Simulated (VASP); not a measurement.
A cell of CsCl (CsCl type) near equilibrium:

```xyz
2
Lattice="4.0730 0.0000 0.0000 0.0000 4.0730 0.0000 0.0000 0.0000 4.0730" Properties=species:S:1:pos:R:3 pbc="T T T"
Cs     0.0000     0.0000     0.0000
Cl     2.0365     2.0365     2.0365
```

These are PBEsol GGA, VASP's PBE PAW potentials (set 64) (plane waves; VASP) values and carry that method's errors.

Unless said otherwise, spin-orbit coupling is left out, though it shifts the bands of the heavy elements here.

```json
[
 {"run": "as it is", "ΔE (meV/atom)": "0.0", "σxx": "-0.02", "σyy": "-0.02", "σzz": "-0.02", "largest shear component, with its sign (GPa)": "0.00", "largest force (eV/Å)": "0.000", "gap (eV)": "5.21"},
 {"run": "after one change", "ΔE (meV/atom)": "0.9", "σxx": "-0.19", "σyy": "-0.47", "σzz": "-0.47", "largest shear component, with its sign (GPa)": "0.00", "largest force (eV/Å)": "0.000", "gap (eV)": "5.10"}
]
```
Stress is in GPa, positive when the cell is compressed; gaps are those on the k-mesh, and 0.00 means metallic.

Q: Which change was made?
A. isotropic strain of +4.0 %
B. uniaxial strain of -3.0 % along y
C. isotropic strain of -2.0 %
D. biaxial strain of +1.0 % in the yz plane

A: D, biaxial strain of +1.0 % in the yz plane

The compound is CsCl in the CsCl type structure.
